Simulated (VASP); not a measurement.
Calculation: TPSS meta-GGA, VASP's PBE PAW potentials (set 64) (plane waves; VASP 6.6.1).

A VASP calculation is set up with these files.

KPOINTS:
```
Automatic mesh
0
Gamma
6 6 3
0 0 0
```

### POSCAR
```
CdS
1
    2.0700000000    -3.5853450000     0.0000000000
    2.0700000000     3.5853450000     0.0000000000
    0.0000000000     0.0000000000     6.7200000000
Cd S
2 2
Direct
  0.6666670000   0.3333330000   0.5000000000
  0.3333330000   0.6666670000   0.0000000000
  0.6666670000   0.3333330000   0.8770000000
  0.3333330000   0.6666670000   0.3770000000
```

INCAR:
```
! general
SYSTEM =CdS
PREC   =Accurate
ENCUT  =520   ! plane-wave cut-off (eV)
LREAL  =.FALSE.
LASPH  =.TRUE.   ! aspherical one-centre terms

! electronic loop
EDIFF  =1E-6   ! SCF stop (eV)
NELM   =100   ! most electronic steps
ALGO   =Normal
LMAXMIX=4
LMIXTAU=.TRUE.

! smearing
ISMEAR =0
SIGMA  =0.05   ! width (eV)

! functional
METAGGA=TPSS

! ions
IBRION =2
NSW    =60
ISIF   =3   ! ions, shape and volume
EDIFFG =-0.02

! output
LWAVE  =.FALSE.
LCHARG =.FALSE.
```

POTCAR, in this order: Cd S (PBE.64 set). Program: vasp_std.

Output

OSZICAR:
```
       N       E                     dE             d eps       ncg     rms          rms(c)
DAV:   1     0.224032402342E+03    0.22403E+03   -0.17777E+04   616   0.153E+03
DAV:   2    -0.302674471045E+02   -0.25430E+03   -0.24954E+03   682   0.373E+02
DAV:   3    -0.443021000330E+02   -0.14035E+02   -0.13954E+02   736   0.877E+01
DAV:   4    -0.444660576149E+02   -0.16396E+00   -0.16385E+00   718   0.938E+00
DAV:   5    -0.444685414657E+02   -0.24839E-02   -0.24836E-02   760   0.114E+00    0.133E+01
DAV:   6    -0.400663336219E+02    0.44022E+01   -0.73968E+00   628   0.381E+01    0.999E+00
DAV:   7    -0.387353058230E+02    0.13310E+01   -0.17539E+00   640   0.138E+01    0.543E+00
DAV:   8    -0.397003386847E+02   -0.96503E+00   -0.36347E+00   622   0.158E+01    0.344E+00
DAV:   9    -0.388550222214E+02    0.84532E+00   -0.18089E+00   616   0.114E+01    0.116E+00
DAV:  10    -0.388230877777E+02    0.31934E-01   -0.83284E-02   700   0.187E+00    0.429E-01
DAV:  11    -0.389675304749E+02   -0.14444E+00   -0.25616E-02   622   0.167E+00    0.347E-01
DAV:  12    -0.389653208493E+02    0.22096E-02   -0.14948E-03   664   0.410E-01    0.346E-01
DAV:  13    -0.389849569650E+02   -0.19636E-01   -0.19902E-02   628   0.144E+00    0.338E-01
DAV:  14    -0.389898781531E+02   -0.49212E-02   -0.65506E-04   760   0.226E-01    0.332E-01
DAV:  15    -0.389946126255E+02   -0.47345E-02   -0.45763E-03   634   0.537E-01    0.423E-01
DAV:  16    -0.389944900775E+02    0.12255E-03   -0.66011E-04   694   0.159E-01    0.311E-01
DAV:  17    -0.389943974216E+02    0.92656E-04   -0.30023E-05   724   0.505E-02    0.341E-01
DAV:  18    -0.389946648599E+02   -0.26744E-03   -0.16732E-05   688   0.357E-02    0.305E-01
DAV:  19    -0.389953016849E+02   -0.63682E-03   -0.55835E-04   628   0.210E-01    0.357E-01
DAV:  20    -0.389956546318E+02   -0.35295E-03   -0.86856E-04   616   0.241E-01    0.164E-01
DAV:  21    -0.389956553730E+02   -0.74119E-06   -0.37799E-06   684   0.156E-02
   1 F= -.38995655E+02 E0= -.38995655E+02  d E =-.389957E+02
       N       E                     dE             d eps       ncg     rms          rms(c)
DAV:   1    -0.401434571673E+02   -0.11478E+01   -0.27677E+01   646   0.601E+01    0.952E+00
DAV:   2    -0.391496683276E+02    0.99379E+00   -0.25255E+00   646   0.209E+01    0.340E+00
DAV:   3    -0.390596451162E+02    0.90023E-01   -0.26749E-01   670   0.507E+00    0.304E+00
DAV:   4    -0.390103742006E+02    0.49271E-01   -0.65107E-02   616   0.212E+00    0.991E-01
DAV:   5    -0.389911579641E+02    0.19216E-01   -0.30260E-02   616   0.164E+00    0.312E-01
DAV:   6    -0.390263061097E+02   -0.35148E-01   -0.30368E-02   628   0.164E+00    0.136E-01
DAV:   7    -0.390355850825E+02   -0.92790E-02   -0.29240E-03   646   0.548E-01    0.609E-02
DAV:   8    -0.390354654367E+02    0.11965E-03   -0.58740E-04   652   0.231E-01    0.997E-03
DAV:   9    -0.390359292619E+02   -0.46383E-03   -0.28568E-04   628   0.173E-01    0.171E-02
DAV:  10    -0.390359892432E+02   -0.59981E-04   -0.83514E-06   736   0.293E-02    0.710E-03
DAV:  11    -0.390360037438E+02   -0.14501E-04   -0.17818E-05   628   0.277E-02    0.148E-02
DAV:  12    -0.390360232701E+02   -0.19526E-04   -0.19423E-05   646   0.405E-02    0.293E-03
DAV:  13    -0.390360270741E+02   -0.38040E-05   -0.28328E-07   524   0.633E-03    0.347E-03
DAV:  14    -0.390360261913E+02    0.88280E-06   -0.43347E-08   350   0.213E-03
   2 F= -.39036026E+02 E0= -.39036026E+02  d E =-.403708E-01
       N       E                     dE             d eps       ncg     rms          rms(c)
DAV:   1    -0.390872576529E+02   -0.51231E-01   -0.11460E+00   646   0.117E+01    0.172E+00
DAV:   2    -0.390426893059E+02    0.44568E-01   -0.12078E-01   640   0.450E+00    0.582E-01
DAV:   3    -0.390393462228E+02    0.33431E-02   -0.14357E-02   652   0.109E+00    0.501E-01
DAV:   4    -0.390378920347E+02    0.14542E-02   -0.16405E-03   616   0.323E-01    0.153E-01
DAV:   5    -0.390378100318E+02    0.82003E-04   -0.94927E-04   616   0.304E-01    0.434E-02
DAV:   6    -0.390386795139E+02   -0.86948E-03   -0.82754E-04   628   0.276E-01    0.372E-02
DAV:   7    -0.390390260915E+02   -0.34658E-03   -0.10918E-04   658   0.104E-01    0.700E-03
DAV:   8    -0.390390425337E+02   -0.16442E-04   -0.13330E-05   634   0.358E-02    0.457E-03
DAV:   9    -0.390390410706E+02    0.14631E-05   -0.41082E-06   584   0.210E-02    0.293E-03
DAV:  10    -0.390390455810E+02   -0.45104E-05   -0.10223E-06   392   0.107E-02    0.121E-03
DAV:  11    -0.390390434701E+02    0.21109E-05   -0.56762E-07   450   0.658E-03    0.708E-04
DAV:  12    -0.390390458688E+02   -0.23987E-05   -0.34734E-07   422   0.583E-03    0.389E-04
DAV:  13    -0.390390453246E+02    0.54427E-06   -0.22495E-08   326   0.149E-03
   3 F= -.39039045E+02 E0= -.39039045E+02  d E =-.433900E-01
```

**OUTCAR**
```
------------------------ aborting loop because EDIFF is reached ----------------------------------------
  FORCE on cell =-STRESS in cart. coord.  units (eV):
  Direction    XX          YY          ZZ          XY          YZ          ZX
  --------------------------------------------------------------------------------------
  Total       -0.0127996     -0.0127996     -0.0345840      0.0000000      0.0000000      0.0000000
  in kB       -0.1956964     -0.1956964     -0.5287634      0.0000000      0.0000000      0.0000000
  external PRESSURE =      -0.3067187 kB  Pullay stress =       0.0000000 kB
  volume of cell :      104.79
      direct lattice vectors                 reciprocal lattice vectors
     2.104450134 -3.645014374  0.000000000     0.237591755 -0.137173670  0.000000000
     2.104450134  3.645014374  0.000000000     0.237591755  0.137173670 -0.000000000
     0.000000000  0.000000000  6.830560438     0.000000000  0.000000000  0.146400871
  FREE ENERGIE OF THE ION-ELECTRON SYSTEM (eV)
  ---------------------------------------------------
  free  energy   TOTEN  =       -39.0390453246 eV

  energy  without entropy=      -39.0390453246  energy(sigma->0) =      -39.03904532

 reached required accuracy - stopping structural energy minimisation
```
(Selected blocks of OUTCAR.)

CONTCAR:
```
CdS
   1.00000000000000
     2.1044501339615782   -3.6450143737780358    0.0000000000000000
     2.1044501339615782    3.6450143737780358    0.0000000000000000
     0.0000000000000000    0.0000000000000000    6.8305604377637579
  Cd              S
     2     2
Direct
     0.6666669999999968    0.3333330000000032    0.4999467554699409
     0.3333330000000032    0.6666669999999968    0.9999467554699408
     0.6666669999999968    0.3333330000000032    0.8770532445300616
     0.3333330000000032    0.6666669999999968    0.3770532445300616
```

Energy and stress use the plane-wave basis of the starting cell.

The compound is CdS in the wurtzite structure. This run relaxes it. Symmetry was kept, so distortions that lower it aren't found.
